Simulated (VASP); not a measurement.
# LuP (I-4m2) in VASP: notebook, part 2 of 2

VASP 6.6.1.

### Step 4. Single point, PBE (uniaxial_x strain -5.3%)

INCAR

```
PREC = Accurate
ENCUT = 520
EDIFF = 1E-6
ISMEAR = -1
SIGMA = 0.02
LREAL = False
LASPH = True
NELM = 100
ALGO = Fast
ISIF = 2
LWAVE = False
LCHARG = True
GGA = PE
LELF = True
LVHAR = True
NBANDS = 22
```

KPOINTS

```
Automatic mesh
0
Gamma
  8 8 8
```

POSCAR

```
LuP
1.0
    0.0000000000      3.0687481920      3.0687481920
    2.9057976630      0.0000000000      3.0687481920
    2.9057976630      3.0687481920      0.0000000000
Lu P
1 1
Direct
    0.0000000000      0.0000000000      0.0000000000
    0.2500000000      0.2500000000      0.2500000000
```

Potentials or basis: VASP PAW PBE potentials, release 64 (Lu, P).

The run is started by

```console
$ cat potpaw_PBE.64/Lu/POTCAR potpaw_PBE.64/P/POTCAR > POTCAR
$ mpirun -np 1 vasp_std > vasp.out
```

OUTCAR:

```text
PREC = Accurate
   ENCUT = 520
   EDIFF = 1E-6
   ISMEAR = -1
   LREAL = False
   LASPH = True
   NELM = 100
   ISIF = 2
   GGA = PE

 ion  position               nearest neighbor table
   1  0.000  0.000  0.000-   2 2.61   2 2.61   2 2.61   2 2.61
   2  0.250  0.250  0.250-   1 2.61   1 2.61   1 2.61   1 2.61

  LATTYP: Found a body centered tetragonal cell.
 ALAT       =     4.3398653126
 C/A-ratio  =     1.3391188222

  Lattice vectors:

 A1 = (  -2.9057976630,   0.0000000000,  -3.0687481920)
 A2 = (  -2.9057976630,   0.0000000000,   3.0687481920)
 A3 = (   2.9057976630,   3.0687481920,   0.0000000000)

Analysis of symmetry for initial positions (statically):
=====================================================================
 Subroutine PRICEL returns:
 Original cell was already a primitive cell.

 Routine SETGRP: Setting up the symmetry group for a
 body centered tetragonal supercell.

 Subroutine GETGRP returns: Found  8 space group operations
 (whereof  8 operations were pure point group operations)
 out of a pool of 16 trial point group operations.

The static configuration has the point symmetry D_2d.

Analysis of symmetry for dynamics (positions and initial velocities):
=====================================================================
 Subroutine PRICEL returns:
 Original cell was already a primitive cell.

 Routine SETGRP: Setting up the symmetry group for a
 body centered tetragonal supercell.

 Subroutine GETGRP returns: Found  8 space group operations
 (whereof  8 operations were pure point group operations)
 out of a pool of 16 trial point group operations.

The dynamic configuration has the point symmetry D_2d.

 Subroutine INISYM returns: Found  8 space group operations
 (whereof  8 operations are pure point group operations),
 and found     1 'primitive' translations

----------------------------------------------------------------------------------------

[... 108 lines left out ...]
   EFERMI_NEDOS =   21; number of points for ismear=-14 and -15
   IALGO  =     68    algorithm
   IMIX   =      4    mixing-type and parameters
     AMIX     =   0.40;   BMIX     =  1.00
     AMIX_MAG =   1.60;   BMIX_MAG =  1.00
  volume/ion in A,a.u.               =      27.36       184.66
  Fermi-wavevector in a.u.,A,eV,Ry     =   1.339808  2.531870 24.423627  1.795086
  Thomas-Fermi vector in A             =   2.468171
   LORBIT       =      0    0 simple, 1 ext, 2 COOP (PROOUT), +10 PAW based schemes
   GGA     = PE    functional components
   LHFCALC =     F    Hartree Fock is set to
   AEXX    =    0.0000 exact exchange contribution
   IVDW    =     0    specifies the selected vdW correction
   LEPSILON=     F    determine dielectric tensor
   LRPA    =     F    only Hartree local field effects (RPA)
 non-spin polarized calculation
 RMM-DIIS sequential band-by-band and
  energy-cutoff  :      520.00
  volume of cell :       54.73
 maximum number of plane-waves:      1506
   NGX = 17   NGY = 15   NGZ = 15

 number of electron      30.0000012 magnetization

 Free energy of the ion-electron system (eV)
  ---------------------------------------------------
  ext. energy  EPLUGINS =         0.00000000
  ---------------------------------------------------
  free energy    TOTEN  =       -11.91065004 eV

  energy without entropy =      -11.91065004  energy(sigma->0) =      -11.91065004

 E-fermi :   2.0434     XC(G=0):  -9.4096

 val. band max:        1.4634982348   @ k =   0.5000   0.5000   0.0000
 cond. band min:       2.8920853802   @ k =   0.5000   0.5000   0.0000
 fundamental gap:      1.4285871454
 Fermi energy:         2.0434316752

 k-point     1 :       0.0000    0.0000    0.0000
  band No.  band energies     occupation
      1     -53.5502      2.00000
      2     -24.2466      2.00000
      3     -24.2238      2.00000
      4     -24.2238      2.00000
      5      -7.7830      2.00000
      6      -2.2963      2.00000
[... 589 lines left out ...]
     21       9.2572      0.00000
     22       9.9003      0.00000

 [... further k-points ...]

------------------------ aborting loop because EDIFF is reached ----------------------------------------

  FORCE on cell =-STRESS in cart. coord.  units (eV):
  Direction    XX          YY          ZZ          XY          YZ          ZX
  --------------------------------------------------------------------------------------
  -------------------------------------------------------------------------------------
  Total        1.4842507      1.5308608      1.5308608      0.0000000      0.0000000     -0.0000000
  in kB       43.4510185     44.8155158     44.8155158      0.0000000      0.0000000     -0.0000000
  external PRESSURE =      44.3606834 kB  Pullay stress =       0.0000000 kB

 VOLUME and BASIS-vectors are now :
 -----------------------------------------------------------------------------
  energy-cutoff  :      520.00
  volume of cell :       54.73
      direct lattice vectors                 reciprocal lattice vectors
     0.000000000  3.068748192  3.068748192    -0.172069792  0.162932886  0.162932886
     2.905797663  0.000000000  3.068748192     0.172069792 -0.162932886  0.162932886
     2.905797663  3.068748192  0.000000000     0.172069792  0.162932886 -0.162932886

 POSITION                                       TOTAL-FORCE (eV/Angst)
 -----------------------------------------------------------------------------------
      0.00000      0.00000      0.00000         0.000000      0.000000      0.000000
      1.45290      1.53437      1.53437        -0.000000      0.000000     -0.000000
 -----------------------------------------------------------------------------------
    total drift:                                0.000001      0.000001      0.000001

  FREE ENERGIE OF THE ION-ELECTRON SYSTEM (eV)
  ---------------------------------------------------
  free  energy   TOTEN  =       -11.9106500398 eV

  energy  without entropy=      -11.9106500398  energy(sigma->0) =      -11.91065004
```

stdout:

```text
POSCAR found type information on POSCAR LuP
 POSCAR found :  2 types and       2 ions
 scaLAPACK will be used
 LDA part: xc-table for (Slater+PW92), standard interpolation
 POSCAR, INCAR and KPOINTS ok, starting setup
 FFT: planning ... GRIDC
 FFT: planning ... GRID_SOFT
 FFT: planning ... GRID
 WAVECAR not read
 entering main loop
WARNING in EDDRMM: call to ZHEGV failed, returncode =   6  3     14
WARNING in EDDRMM: call to ZHEGV failed, returncode =   6  3     13
```

Run time: 53 s. Hardware: 1 thread of Intel Xeon 6975P-C (Granite Rapids), shared host; peak memory 0.24 GiB.

What came out:

```yaml
Free_energy: -11.9107 eV
Pressure: 4.4 GPa
Band_gap_on_the_k_mesh: 1.43 eV, direct
```

Caveat: spin-orbit coupling is left out, which moves the levels of the heavy elements.

### Step 5. Overview

```csv
level,cell,smearing,gap on the mesh (eV),pressure (GPa)
r2SCAN,uniaxial_x strain -5.3%,gaussian 0.01 eV,1.74,4.0
r2SCAN,shear_111 strain -0.3%,gaussian 0.01 eV,1.97,0.5
PBE,uniaxial_x strain -5.3%,fermi-dirac 0.02 eV,1.43,4.4
```

Alike in all rows: task single point; potentials or basis VASP PAW PBE potentials, release 64 (Lu, P); no spin polarisation; k mesh 8 × 8 × 8; cutoff (eV) 520.

Caveats: spin-orbit coupling is left out, which moves the levels of the heavy elements; the PAW data sets were made with another functional, which shifts forces and pressure a little (some runs).

Total energies depend on the potentials used, so only differences within one code and one set of settings carry meaning.
